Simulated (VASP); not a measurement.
# Ag4NO in VASP: single point with PBE

Aim: the single point of Ag4NO with PBE.

Program: VASP 6.6.1. These are calculated values, not measurements. Logs are shortened: lines on timing, memory, paths and dates and some standing lists are left out, and cuts for length are marked.

**1. The cell of the first run**

The cell holds a slab with vacuum, 6 atoms: a = 2.892 Å, b = 2.892 Å, c = 28.501 Å, α = 90.00°, β = 90.00°, γ = 60.00°.

**2. Single point, PBE**

File INCAR:

```
SYSTEM = Ag4NO
  PREC = Accurate
  ENCUT = 520
  EDIFF = 1E-7
  ISMEAR = -1
  SIGMA = 0.1
  LREAL = .False.
  LASPH = .True.
  NELM = 60
  ALGO = Normal
  ISIF = 2
  LWAVE = .False.
  LCHARG = .False.
  LDIPOL = .True.
  IDIPOL = 3
  DIPOL = 0.5 0.5 0.518
  GGA = PE
  NBANDS = 36
```

File KPOINTS:

```
Automatic mesh
0
Gamma
  12 12 1
  0 0 0
```

File POSCAR:

```
Ag4NO
1.0
    2.8920667351      0.0000000000      0.0000000000
    1.4460333675      2.5046032620      0.0000000000
    0.0000000000      0.0000000000     28.5012412573
Ag N O
4 1 1
Direct
    0.0000000000      0.0000000000      0.3157757207
    0.3333333333      0.3333333333      0.3986269405
    0.6666666667      0.6666666667      0.4824126012
    0.0000000000      0.0000000000      0.5658032099
    0.0000000000      0.0000000000      0.6536943016
    0.0000000000      0.0000000000      0.6943809347
```

Potentials or basis: VASP PAW PBE potentials, release 64 (Ag, N, O).

Started as:

```sh
cat potpaw_PBE.64/Ag/POTCAR potpaw_PBE.64/N/POTCAR potpaw_PBE.64/O/POTCAR > POTCAR
mpirun -np 1 vasp_std > vasp.out
```

OUTCAR:

```text
SYSTEM = Ag4NO
   PREC = Accurate
   ENCUT = 520
   EDIFF = 1E-7
   ISMEAR = -1
   LREAL = .False.
   LASPH = .True.
   NELM = 60
   ISIF = 2
   GGA = PE

 ion  position               nearest neighbor table
   1  0.000  0.000  0.316-   2 2.89   2 2.89   2 2.89
   2  0.333  0.333  0.399-   1 2.89   1 2.89   1 2.89   3 2.91   3 2.91   3 2.91
   3  0.667  0.667  0.482-   4 2.90   4 2.90   4 2.90   2 2.91   2 2.91   2 2.91
   4  0.000  0.000  0.566-   5 2.51   3 2.90   3 2.90   3 2.90
   5  0.000  0.000  0.654-   6 1.16   4 2.51
   6  0.000  0.000  0.694-   5 1.16

  LATTYP: Found a hexagonal cell.
 ALAT       =     2.8920667350
 C/A-ratio  =     9.8549735772

  Lattice vectors:

 A1 = (  -1.4460333675,  -2.5046032620,   0.0000000000)
 A2 = (   2.8920667351,   0.0000000000,   0.0000000000)
 A3 = (   0.0000000000,   0.0000000000,  28.5012412573)

Analysis of symmetry for initial positions (statically):
=====================================================================
 Subroutine PRICEL returns:
 Original cell was already a primitive cell.

 Routine SETGRP: Setting up the symmetry group for a
 hexagonal supercell.

 Subroutine GETGRP returns: Found  6 space group operations
 (whereof  6 operations were pure point group operations)
 out of a pool of 24 trial point group operations.

The static configuration has the point symmetry C_3v.

Analysis of symmetry for dynamics (positions and initial velocities):
=====================================================================
 Subroutine PRICEL returns:
 Original cell was already a primitive cell.

 Routine SETGRP: Setting up the symmetry group for a
 hexagonal supercell.

 Subroutine GETGRP returns: Found  6 space group operations
 (whereof  6 operations were pure point group operations)
 out of a pool of 24 trial point group operations.

The dynamic configuration has the point symmetry C_3v.

 Subroutine INISYM returns: Found  6 space group operations
 (whereof  6 operations are pure point group operations),
 and found     1 'primitive' translations

----------------------------------------------------------------------------------------

                                     Primitive cell

  volume of cell :     206.4482

  direct lattice vectors                    reciprocal lattice vectors
     2.892066735  0.000000000  0.000000000     0.345773487 -0.199632416  0.000000000
     1.446033368  2.504603262  0.000000000     0.000000000  0.399264832  0.000000000
     0.000000000  0.000000000 28.501241257     0.000000000  0.000000000  0.035086191

  length of vectors
     2.892066735  2.892066735 28.501241257     0.399264832  0.399264832  0.035086191

  position of ions in fractional coordinates (direct lattice)
     0.000000000  0.000000000  0.315775721
     0.333333333  0.333333333  0.398626941
     0.666666667  0.666666667  0.482412601
     0.000000000  0.000000000  0.565803210
     0.000000000  0.000000000  0.653694302
     0.000000000  0.000000000  0.694380935

  ion indices of the primitive-cell ions
   primitive index   ion index
                 1           1
                 2           2
                 3           3
                 4           4
                 5           5
                 6           6

----------------------------------------------------------------------------------------

 KPOINTS: Automatic mesh

Automatic generation of k-mesh.
 Grid dimensions read from file:
 generate k-points for:   12   12    1

 Generating k-lattice:

  Cartesian coordinates                     Fractional coordinates (reciprocal lattice)
     0.028814457 -0.016636035  0.000000000     0.083333333  0.000000000  0.000000000
     0.000000000  0.033272069  0.000000000     0.000000000  0.083333333  0.000000000
     0.000000000  0.000000000  0.035086191     0.000000000  0.000000000  1.000000000

  Length of vectors
     0.033272069  0.033272069  0.035086191

  Shift w.r.t. Gamma in fractional coordinates (k-lattice)
     0.000000000  0.000000000  0.000000000

 Subroutine IBZKPT returns following result:
 ===========================================

 Found     19 irreducible k-points:

 Following reciprocal coordinates:
            Coordinates               Weight
  0.000000  0.000000  0.000000      1.000000
  0.083333  0.000000  0.000000      6.000000
  0.166667  0.000000  0.000000      6.000000
  0.250000 -0.000000  0.000000      6.000000
  0.333333  0.000000  0.000000      6.000000
  0.416667  0.000000  0.000000      6.000000
[... 11 lines left out ...]
 -0.416667  0.250000  0.000000     12.000000
 -0.333333  0.333333  0.000000      2.000000
   k-points           NKPTS =     19   k-points in BZ     NKDIM =     19   number of bands    NBANDS=     36
   number of dos      NEDOS =    301   number of ions     NIONS =      6
   total plane-waves  NPLWV = 124416
   dimension x,y,z NGX =    24 NGY =   24 NGZ =  216
   dimension x,y,z NGXF=    48 NGYF=   48 NGZF=  432
   ions per type =               4   1   1
   NGX,Y,Z   is equivalent  to a cutoff of  13.80, 13.80, 12.60 a.u.
   NGXF,Y,Z  is equivalent  to a cutoff of  27.59, 27.59, 25.20 a.u.
 SYSTEM =  Ag4NO
   PREC   = accura    normal or accurate (medium, high low for compatibility)
   ISTART =      0    job   : 0-new  1-cont  2-samecut
   ICHARG =      2    charge: 1-file 2-atom 10-const
   ISPIN  =      1    spin polarized calculation?
   LNONCOLLINEAR =      F non collinear calculations
   LSORBIT =      F    spin-orbit coupling
   LASPH  =      T    aspherical Exc in radial PAW
   ENCUT  =  520.0 eV  38.22 Ry    6.18 a.u.   5.38  5.38 52.99*2*pi/ulx,y,z
   NELM   =     60;   NELMIN=  2; NELMDL= -5     # of ELM steps
   EDIFF  = 0.1E-06   stopping-criterion for ELM
   LREAL  =      F    real-space projection
   EDIFFG = 0.1E-05   stopping-criterion for IOM
   NSW    =      0    number of steps for IOM
   IBRION =     -1    ionic relax: 0-MD 1-quasi-New 2-CG
   NFREE  =      0    steps in history (QN), initial steepest desc. (CG)
   ISIF   =      2    stress and relaxation
   ISYM   =      2    0-nonsym 1-usesym 2-fastsym
   POTIM  = 0.5000    time-step for ionic-motion
   TEBEG  =    0.0;   TEEND  =   0.0 temperature during run
   PSTRESS=    0.0 pullay stress
   NELECT =      55.0000    total number of electrons
   NUPDOWN=      -1.0000    fix difference up-down
   EMIN   =  10.00;   EMAX   =-10.00  energy-range for DOS
   EFERMI =   0.00;   METHOD = LEGACY
   ISMEAR =    -1;   SIGMA  =   0.10  broadening in eV -4-tet -1-fermi 0-gaus
   EFERMI_NEDOS =   21; number of points for ismear=-14 and -15
   IALGO  =     38    algorithm
   IMIX   =      4    mixing-type and parameters
     AMIX     =   0.40;   BMIX     =  1.00
     AMIX_MAG =   1.60;   BMIX_MAG =  1.00
  volume/ion in A,a.u.               =      34.41       232.20
  Fermi-wavevector in a.u.,A,eV,Ry     =   1.053397  1.990632 15.097638  1.109645
  Thomas-Fermi vector in A             =   2.188517
   LORBIT       =      0    0 simple, 1 ext, 2 COOP (PROOUT), +10 PAW based schemes
   GGA     = PE    functional components
   LHFCALC =     F    Hartree Fock is set to
   AEXX    =    0.0000 exact exchange contribution
   IVDW    =     0    specifies the selected vdW correction
   LEPSILON=     F    determine dielectric tensor
   LRPA    =     F    only Hartree local field effects (RPA)
 non-spin polarized calculation
  energy-cutoff  :      520.00
  volume of cell :      206.45
 maximum number of plane-waves:      5649
 NGX is ok and might be reduce to    24
   NGX = 11   NGY = 11   NGZ =105

 dipolmoment           0.000000      0.000000     -0.012309 electrons x Angstroem

 number of electron      54.9999991 magnetization

 dipolmoment           0.000000      0.000000      0.028124 electrons x Angstroem

 Free energy of the ion-electron system (eV)
  ---------------------------------------------------
  ext. energy  EPLUGINS =         0.00000000
  ---------------------------------------------------
  free energy    TOTEN  =       -22.96348672 eV

  energy without entropy =      -22.89821666  energy(sigma->0) =      -22.93085169

 E-fermi :   0.3345     XC(G=0):  -5.6445

 val. band max:        0.3186781703   @ k =   0.5000   0.0833   0.0000
 cond. band min:       0.4046462171   @ k =   0.3333   0.0000   0.0000
 fundamental gap:      0.0859680469
 Fermi energy:         0.3344700663

 k-point     1 :       0.0000    0.0000    0.0000
  band No.  band energies     occupation
      1     -26.6975      2.00000
      2     -12.3923      2.00000
      3      -8.0547      2.00000
      4      -6.9375      2.00000
      5      -6.5733      2.00000
      6      -6.5733      2.00000
[... 28 lines left out ...]
     35       5.5139      0.00000
     36       6.3527      0.00000

 k-point     2 :       0.0833    0.0000    0.0000
  band No.  band energies     occupation
      1     -26.6744      2.00000
      2     -12.3428      2.00000
      3      -8.0491      2.00000
      4      -6.7738      2.00000
      5      -6.6567      2.00000
      6      -6.6055      2.00000
[... 28 lines left out ...]
     35       5.6705      0.00000
     36       6.5021      0.00000

 k-point     3 :       0.1667    0.0000    0.0000
  band No.  band energies     occupation
      1     -26.6109      2.00000
      2     -12.2044      2.00000
      3      -8.0817      2.00000
      4      -6.8986      2.00000
      5      -6.6925      2.00000
      6      -6.2568      2.00000
[... 28 lines left out ...]
     35       6.1416      0.00000
     36       6.9533      0.00000

 k-point     4 :       0.2500   -0.0000    0.0000
  band No.  band energies     occupation
      1     -26.5226      2.00000
      2     -12.0068      2.00000
      3      -8.2510      2.00000
      4      -7.0411      2.00000
      5      -6.8088      2.00000
      6      -5.7474      2.00000
[... 28 lines left out ...]
     35       6.9291      0.00000
     36       7.7110      0.00000

 k-point     5 :       0.3333    0.0000    0.0000
  band No.  band energies     occupation
      1     -26.4322      2.00000
      2     -11.7979      2.00000
      3      -8.5320      2.00000
      4      -7.0446      2.00000
      5      -6.9224      2.00000
      6      -5.6449      2.00000
[... 460 lines left out ...]
 k-point    17 :       0.5000    0.2500    0.0000
  band No.  band energies     occupation
      1     -26.3411      2.00000
      2     -11.5828      2.00000
      3      -8.5190      2.00000
      4      -7.5479      2.00000
      5      -6.8814      2.00000
      6      -5.3499      2.00000
[... 28 lines left out ...]
     35       7.5721      0.00000
     36       8.0324      0.00000

 k-point    18 :      -0.4167    0.2500    0.0000
  band No.  band energies     occupation
      1     -26.3072      2.00000
      2     -11.5012      2.00000
      3      -8.4714      2.00000
      4      -7.7990      2.00000
      5      -6.8328      2.00000
      6      -5.3849      2.00000
[... 28 lines left out ...]
     35       6.9282      0.00000
     36       7.2734      0.00000

 k-point    19 :      -0.3333    0.3333    0.0000
  band No.  band energies     occupation
      1     -26.2948      2.00000
      2     -11.4719      2.00000
      3      -8.1788      2.00000
      4      -8.1788      2.00000
      5      -6.8119      2.00000
      6      -5.1870      2.00000
[... 28 lines left out ...]
     35       6.3731      0.00000
     36       6.7617      0.00000

------------------------ aborting loop because EDIFF is reached ----------------------------------------

 vacuum level on the upper side and lower side of the slab       (xc-potential included)         0.227        -0.451

  FORCE on cell =-STRESS in cart. coord.  units (eV):
  Direction    XX          YY          ZZ          XY          YZ          ZX
  --------------------------------------------------------------------------------------
  -------------------------------------------------------------------------------------
  Total        0.3357752      0.3357752      1.7441102     -0.0000000      0.0000000     -0.0000000
  in kB        2.6058422      2.6058422     13.5354742     -0.0000000      0.0000000     -0.0000000
  external PRESSURE =       6.2490529 kB  Pullay stress =       0.0000000 kB

 VOLUME and BASIS-vectors are now :
 -----------------------------------------------------------------------------
  energy-cutoff  :      520.00
  volume of cell :      206.45
      direct lattice vectors                 reciprocal lattice vectors
     2.892066735  0.000000000  0.000000000     0.345773487 -0.199632416  0.000000000
     1.446033368  2.504603262  0.000000000     0.000000000  0.399264832  0.000000000
     0.000000000  0.000000000 28.501241257     0.000000000  0.000000000  0.035086191

 POSITION                                       TOTAL-FORCE (eV/Angst)
 -----------------------------------------------------------------------------------
      0.00000      0.00000      9.00000        -0.000000     -0.000000     -0.133810
      1.44603      0.83487     11.36136        -0.000000     -0.000000      0.133417
      2.89207      1.66974     13.74936        -0.000000      0.000000     -0.000008
      0.00000      0.00000     16.12609        -0.000000      0.000000      0.009868
      0.00000      0.00000     18.63110         0.000000      0.000000     -1.357826
      0.00000      0.00000     19.79072         0.000000     -0.000000      1.348359
 -----------------------------------------------------------------------------------
    total drift:                                0.000000      0.000000     -0.001136

  FREE ENERGIE OF THE ION-ELECTRON SYSTEM (eV)
  ---------------------------------------------------
  free  energy   TOTEN  =       -22.9634867169 eV

  energy  without entropy=      -22.8982166556  energy(sigma->0) =      -22.93085169

 vacuum level on the upper side and lower side of the slab         5.428         4.737
```

Wall time 3.4 min (1 thread of Intel Xeon Platinum 8488C (Sapphire Rapids), shared host); peak memory 0.41 GiB.

Results:

```
Free energy            : -22.9635 eV
Largest force          : 1.358 eV/Å
Band gap on the k mesh : zero (an odd number of electrons rules out a gap without spin polarisation)
```

Forces on the atoms (eV/Å):
```
Ag   0.000  0.000 -0.134
Ag   0.000  0.000  0.133
Ag   0.000  0.000  0.000
Ag   0.000  0.000  0.010
N    0.000  0.000 -1.358
O    0.000  0.000  1.348
```

Caveat: the standard files for N, O and F lose accuracy on very short bonds.

The gap in the log of VASP goes by the Fermi energy; the results here count the filled bands.